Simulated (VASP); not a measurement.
Level: modified Becke-Johnson potential (mBJ), VASP's PBE PAW potentials (set 64) (plane waves; VASP 6.6.1).

The input files of a VASP run:

File POSCAR:
```
MnBr2
1
    3.8746400506     0.0000000000     0.0000000000
   -1.9373200253     3.3555366454     0.0000000000
    0.0000000000     0.0000000000     6.7550631865
Mn Br
1 2
Direct
  0.0000000000   0.0000000000   0.0000000000
  0.3333330000   0.6666670000   0.2237917528
  0.6666670000   0.3333330000   0.7762082472
```

### KPOINTS
```
Automatic mesh
0
Gamma
6 6 4
0 0 0
```

INCAR:
```
! general
SYSTEM =MnBr2
PREC   =Accurate
ENCUT  =400
LREAL  =.False.
LASPH  =.True.   ! aspherical one-centre terms

! electronic loop
EDIFF  =1E-6
NELM   =300   ! most electronic steps
ALGO   =Normal   ! blocked Davidson
IMIX   =1
AMIX   =0.1
LMAXMIX=4
LMIXTAU=.True.

! smearing
ISMEAR =0   ! Gaussian
SIGMA  =0.05   ! width (eV)

! functional
METAGGA=MBJ

! spin
ISPIN  =2   ! spin-polarised

! ions
ISIF   =0

! output
LWAVE  =.False.
LCHARG =.False.
LORBIT =10
```

KPOINTS_OPT:
```
k-points along high-symmetry lines
7
Line-mode
Reciprocal
  0.000000   0.000000   0.000000 ! GAMMA
  0.500000   0.000000   0.000000 ! M

  0.500000   0.000000   0.000000 ! M
  0.333333   0.333333   0.000000 ! K

  0.333333   0.333333   0.000000 ! K
  0.000000   0.000000   0.000000 ! GAMMA

  0.000000   0.000000   0.000000 ! GAMMA
  0.000000   0.000000   0.500000 ! A

  0.000000   0.000000   0.500000 ! A
  0.500000   0.000000   0.500000 ! L

  0.500000   0.000000   0.500000 ! L
  0.333333   0.333333   0.500000 ! H

  0.333333   0.333333   0.500000 ! H
  0.000000   0.000000   0.500000 ! A

  0.500000   0.000000   0.500000 ! L
  0.500000   0.000000   0.000000 ! M

  0.333333   0.333333   0.500000 ! H
  0.333333   0.333333   0.000000 ! K
```

POTCAR, in this order: Mn_pv Br (PBE.64 set). Program: vasp_std. Read from the step before: WAVECAR. The INCAR's line for the spin-polarised start is left out here.

The run wrote:

### OUTCAR
```
 ion  position               nearest neighbor table
   1  0.000  0.000  0.000-   2 2.70   3 2.70   2 2.70   3 2.70   3 2.70   2 2.70
   2  0.333  0.667  0.224-   1 2.70   1 2.70   1 2.70
   3  0.667  0.333  0.776-   1 2.70   1 2.70   1 2.70
  LATTYP: Found a hexagonal cell.
 ALAT       =     3.8746400506
 C/A-ratio  =     1.7434040577
 Subroutine PRICEL returns:
 Original cell was already a primitive cell.
 Subroutine GETGRP returns: Found 12 space group operations
The static configuration has the point symmetry D_3d.
The dynamic configuration has the point symmetry D_3d.
The overall configuration has the point symmetry D_3d.
 Subroutine INISYM returns: Found 12 space group operations
 Subroutine IBZKPT returns following result:
 Found     24 irreducible k-points:

 Following reciprocal coordinates:
            Coordinates               Weight
  0.000000  0.000000  0.000000      1.000000
  0.166667  0.000000  0.000000      6.000000
  0.333333  0.000000  0.000000      6.000000
  0.500000  0.000000  0.000000      3.000000
  0.166667  0.166667  0.000000      6.000000
  0.333333  0.166667  0.000000     12.000000
...
```

**OSZICAR**
```
       N       E                     dE             d eps       ncg     rms          rms(c)
DAV:   1     0.339106665696E+03    0.33911E+03   -0.56782E+00  1890   0.249E+01    0.489E+00
DAV:   2     0.337898874253E+03   -0.12078E+01   -0.51958E+00  2012   0.219E+01    0.173E+01
DAV:   3     0.338528544922E+03    0.62967E+00   -0.31929E-01  1893   0.437E+00    0.141E+01
DAV:   4     0.338869066691E+03    0.34052E+00   -0.58434E-02  1998   0.206E+00    0.141E+01
DAV:   5     0.339151498749E+03    0.28243E+00   -0.35388E-02  2133   0.161E+00    0.141E+01
DAV:   6     0.339440270233E+03    0.28877E+00   -0.23604E-02  2034   0.130E+00    0.142E+01
DAV:   7     0.339702370199E+03    0.26210E+00   -0.22512E-02  1918   0.126E+00    0.144E+01
DAV:   8     0.339942865733E+03    0.24050E+00   -0.25280E-02  1990   0.128E+00    0.147E+01
DAV:   9     0.340171512920E+03    0.22865E+00   -0.26248E-02  1856   0.125E+00    0.152E+01
DAV:  10     0.340386362957E+03    0.21485E+00   -0.29659E-02  1889   0.129E+00    0.157E+01
DAV:  11     0.340588306824E+03    0.20194E+00   -0.35969E-02  1863   0.139E+00    0.165E+01
DAV:  12     0.340775928796E+03    0.18762E+00   -0.48492E-02  1851   0.156E+00    0.175E+01
DAV:  13     0.340935519591E+03    0.15959E+00   -0.87024E-02  1854   0.197E+00    0.192E+01
DAV:  14     0.341148855781E+03    0.21334E+00   -0.38681E-02  1887   0.150E+00    0.198E+01
DAV:  15     0.341415445708E+03    0.26659E+00   -0.12289E-02  1920   0.101E+00    0.189E+01
DAV:  16     0.341511140030E+03    0.95694E-01   -0.18898E-01  1839   0.303E+00    0.222E+01
DAV:  17     0.341591201926E+03    0.80062E-01   -0.42407E-01  1848   0.430E+00    0.264E+01
DAV:  18     0.342161182693E+03    0.56998E+00   -0.69212E-01  1869   0.519E+00    0.177E+01
DAV:  19     0.342371464528E+03    0.21028E+00   -0.29283E-01  1833   0.418E+00    0.165E+01
DAV:  20     0.342223343260E+03   -0.14812E+00   -0.12394E+00  1824   0.842E+00    0.254E+01
DAV:  21     0.342377251135E+03    0.15391E+00   -0.23711E+00  1824   0.117E+01    0.277E+01
DAV:  22     0.282300662374E+03   -0.60077E+02   -0.44711E+02  2083   0.149E+02    0.315E+01
DAV:  23     0.301156552707E+03    0.18856E+02   -0.62473E+02  1931   0.176E+02    0.848E+02
DAV:  24     0.261783745197E+03   -0.39373E+02   -0.77298E+02  2474   0.190E+02    0.559E+02
DAV:  25     0.274020513613E+03    0.12237E+02   -0.21655E+03  1930   0.673E+02    0.694E+02
DAV:  26    -0.128347049640E+04   -0.15575E+04   -0.14725E+04  2321   0.163E+02    0.144E+03
DAV:  27     0.302048738969E+03    0.15855E+04   -0.45432E+03  2512   0.614E+02    0.376E+02
DAV:  28     0.342259236390E+03    0.40210E+02   -0.80236E+02  2280   0.175E+02    0.549E+02
DAV:  29     0.346269183127E+03    0.40099E+01   -0.18401E+02  2871   0.108E+02    0.393E+02
DAV:  30     0.337976187629E+03   -0.82930E+01   -0.47427E+02  2280   0.148E+02    0.931E+02
DAV:  31    -0.138949941829E+04   -0.17275E+04   -0.15283E+04  2943   0.217E+03    0.276E+03
DAV:  32     0.223869287079E+03    0.16134E+04   -0.52212E+03  2307   0.430E+02    0.870E+02
DAV:  33     0.365213699161E+03    0.14134E+03   -0.80341E+02  2962   0.191E+02    0.483E+02
DAV:  34     0.358931982184E+03   -0.62817E+01   -0.71925E+02  2503   0.155E+02    0.374E+02
DAV:  35     0.350387923254E+03   -0.85441E+01   -0.57507E+02  2399   0.138E+02    0.379E+02
DAV:  36     0.354833124320E+03    0.44452E+01   -0.69428E+02  2375   0.121E+02    0.593E+02
DAV:  37     0.347633860630E+03   -0.71993E+01   -0.51002E+02  2675   0.146E+02    0.354E+02
DAV:  38     0.345699293139E+03   -0.19346E+01   -0.13877E+03  2325   0.129E+03    0.576E+02
DAV:  39     0.335967573734E+03   -0.97317E+01   -0.72963E+02  2847   0.184E+02    0.364E+02
DAV:  40     0.329641980666E+03   -0.63256E+01   -0.19118E+03  2326   0.107E+03    0.566E+02
DAV:  41     0.327425058397E+03   -0.22169E+01   -0.97633E+02  2903   0.198E+02    0.381E+02
DAV:  42     0.309094236991E+03   -0.18331E+02   -0.19356E+03  2840   0.785E+02    0.725E+02
DAV:  43    -0.268598209199E+03   -0.57769E+03   -0.60659E+03  3201   0.113E+03    0.129E+03
DAV:  44     0.290374066916E+03    0.55897E+03   -0.40264E+03  2831   0.441E+02    0.681E+02
DAV:  45     0.162141358437E+03   -0.12823E+03   -0.35271E+03  2872   0.529E+02    0.423E+02
DAV:  46     0.343463191309E+03    0.18132E+03   -0.16261E+03  2886   0.291E+02    0.498E+02
DAV:  47     0.314474328803E+03   -0.28989E+02   -0.14070E+03  2846   0.262E+02    0.448E+02
DAV:  48    -0.571981362215E+03   -0.88646E+03   -0.88974E+03  2920   0.104E+03    0.900E+02
DAV:  49     0.293564678795E+03    0.86555E+03   -0.33537E+03  2574   0.331E+02    0.312E+02
DAV:  50     0.373341959696E+03    0.79777E+02   -0.10499E+03  2173   0.398E+02    0.395E+02
DAV:  51     0.375579635065E+03    0.22377E+01   -0.55182E+02  2340   0.203E+02    0.544E+02
DAV:  52     0.377336531429E+03    0.17569E+01   -0.38778E+02  2578   0.184E+02    0.395E+02
DAV:  53     0.370376949030E+03   -0.69596E+01   -0.41104E+02  2074   0.165E+02    0.542E+02
DAV:  54    -0.847401029032E+02   -0.45512E+03   -0.46326E+03  2770   0.628E+02    0.433E+02
DAV:  55     0.307428299908E+03    0.39217E+03   -0.22446E+03  2579   0.313E+02    0.402E+02
DAV:  56     0.337881845166E+03    0.30454E+02   -0.11184E+03  2638   0.208E+02    0.463E+02
DAV:  57     0.363673214342E+03    0.25791E+02   -0.11163E+03  2365   0.190E+02    0.491E+02
DAV:  58     0.104247800795E+03   -0.25943E+03   -0.26664E+03  2848   0.398E+02    0.462E+02
DAV:  59    -0.460451135015E+03   -0.56470E+03   -0.10800E+04  2638   0.189E+03    0.306E+02
DAV:  60     0.228375419386E+03    0.68883E+03   -0.39195E+03  2209   0.365E+02    0.389E+02
DAV:  61     0.370333689227E+03    0.14196E+03   -0.91116E+02  2267   0.137E+02    0.527E+02
```

OUTCAR:
```


     CMBJ =    1.0000

     CMBJA=   -0.0120

     CMBJB=    1.0230

     CMBJE=    0.5000

    CMBJ =    2.0000
```
(Selected blocks of OUTCAR.)

File stdout:
```
...
 WARNING: Sub-Space-Matrix is not hermitian in DAV            5
  1.025119224780735E-002
 WARNING: Sub-Space-Matrix is not hermitian in DAV            6
  2.219504707619796E-002
 WARNING: Sub-Space-Matrix is not hermitian in DAV            7
  5.215914419239786E-002
 WARNING: Sub-Space-Matrix is not hermitian in DAV            8
  9.028261905039429E-002
 WARNING: Sub-Space-Matrix is not hermitian in DAV            9
   19.8437828225700
 WARNING: Sub-Space-Matrix is not hermitian in DAV           10
   8.65519957789159
 WARNING: Sub-Space-Matrix is not hermitian in DAV           11
   40.8520313195183
 WARNING: Sub-Space-Matrix is not hermitian in DAV           12
   2.29840704530377
 WARNING: Sub-Space-Matrix is not hermitian in DAV           13
   62.3227251121020
 WARNING: Sub-Space-Matrix is not hermitian in DAV           14
   25.2674863704044
 WARNING: Sub-Space-Matrix is not hermitian in DAV           15
   3.98702568046059
 WARNING: Sub-Space-Matrix is not hermitian in DAV           16
   16.5862273953683

 -----------------------------------------------------------------------------
|                                                                             |
|     EEEEEEE  RRRRRR   RRRRRR   OOOOOOO  RRRRRR      ###     ###     ###     |
|     E        R     R  R     R  O     O  R     R     ###     ###     ###     |
|     E        R     R  R     R  O     O  R     R     ###     ###     ###     |
|     EEEEE    RRRRRR   RRRRRR   O     O  RRRRRR       #       #       #      |
|     E        R   R    R   R    O     O  R   R                               |
|     E        R    R   R    R   O     O  R    R      ###     ###     ###     |
|     EEEEEEE  R     R  R     R  OOOOOOO  R     R     ###     ###     ###     |
|                                                                             |
|     EDDAV: Call to ZHEGV failed. Returncode = 9 2 16                        |
|                                                                             |
|       ---->  I REFUSE TO CONTINUE WITH THIS SICK JOB ... BYE!!! <----       |
|                                                                             |
 -----------------------------------------------------------------------------
```

VASP stops with an error: EDDAV: Call to ZHEGV failed. Returncode = 9 2 16 ----> I REFUSE TO CONTINUE WITH THIS SICK JOB ... BYE!!! <----

The electronic loop diverged and never reached self-consistency, so the run gives no usable levels, and the energies in its log mean nothing. mBJ is a potential without an energy functional, so even a converged run would give only levels, not total energies to compare. The run has a spin-polarised start. Without a dispersion term in the relaxation, distances and binding between the weakly bound layers, chains or molecules are unreliable, and so is what depends on them. Other spin orders were not tried in this run.

The structure comes from a computed database's MnBr2 entry (P-3m1); how it stands against other phases isn't given here. It was relaxed first. The cell's shape comes from a PBE relaxation.
